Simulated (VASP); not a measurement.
A convergence study with VASP on TiO2 (rutile): one setting is varied, all else stays as given below, so the limit is that of these other settings.

```
CELL_PARAMETERS angstrom
      4.59000     0.00000     0.00000
      0.00000     4.59000     0.00000
      0.00000     0.00000     2.96000
ATOMIC_POSITIONS crystal
  Ti 0.00000 0.00000 0.00000
  Ti 0.50000 0.50000 0.50000
  O  0.30500 0.30500 0.00000
  O  0.80500 0.19500 0.50000
  O  0.19500 0.80500 0.50000
  O  0.69500 0.69500 0.00000
```

Method: PBEsol GGA, VASP's PBE PAW potentials (set 64) (plane waves; VASP 6.6.1). The tightest run used: 700 eV cut-off, 12×12×16 Γ-centred mesh, Gaussian smearing of 0.050 eV, potentials Ti_sv O.

The settings run are 1×1×1 mesh; 2×2×2 mesh; 2×2×3 mesh; 3×3×4 mesh; 4×4×5 mesh; 4×4×6 mesh; 5×5×7 mesh; 6×6×8 mesh; 7×7×9 mesh; 8×8×10 mesh; 8×8×11 mesh; 9×9×12 mesh; 10×10×13 mesh; 10×10×14 mesh; 11×11×15 mesh; 12×12×16 mesh. From which on does the stress (every component) stay within 0.1 GPa of the tightest run?

From 4×4×5 mesh on: it is off by 0.09 there and by no more than 0.1 in any finer run, while 3×3×4 mesh is off by 0.39.
```tsv
setting	E (eV/atom)	pressure (GPa)	largest force (eV/Å)	irreducible k-points	difference judged (GPa)
1×1×1 mesh	-8.3642	12.71	5.271	1	23.80
2×2×2 mesh	-9.2661	0.24	0.272	6	2.82
2×2×3 mesh	-9.3371	-1.08	0.034	6	0.78
3×3×4 mesh	-9.3500	-1.27	0.061	9	0.39
4×4×5 mesh	-9.3520	-1.31	0.055	18	0.09
4×4×6 mesh	-9.3522	-1.32	0.057	24	0.03
5×5×7 mesh	-9.3523	-1.31	0.057	24	0.02
6×6×8 mesh	-9.3524	-1.32	0.057	50	0.00
7×7×9 mesh	-9.3524	-1.32	0.057	50	0.01
8×8×10 mesh	-9.3524	-1.33	0.057	90	0.01
8×8×11 mesh	-9.3524	-1.32	0.057	90	0.00
9×9×12 mesh	-9.3524	-1.32	0.057	105	0.00
10×10×13 mesh	-9.3524	-1.32	0.057	147	0.00
10×10×14 mesh	-9.3524	-1.32	0.057	168	0.00
11×11×15 mesh	-9.3524	-1.32	0.057	168	0.00
12×12×16 mesh	-9.3524	-1.32	0.057	252	0.00
```

The compound is TiO2 in the rutile structure. The cell was not relaxed at this level.
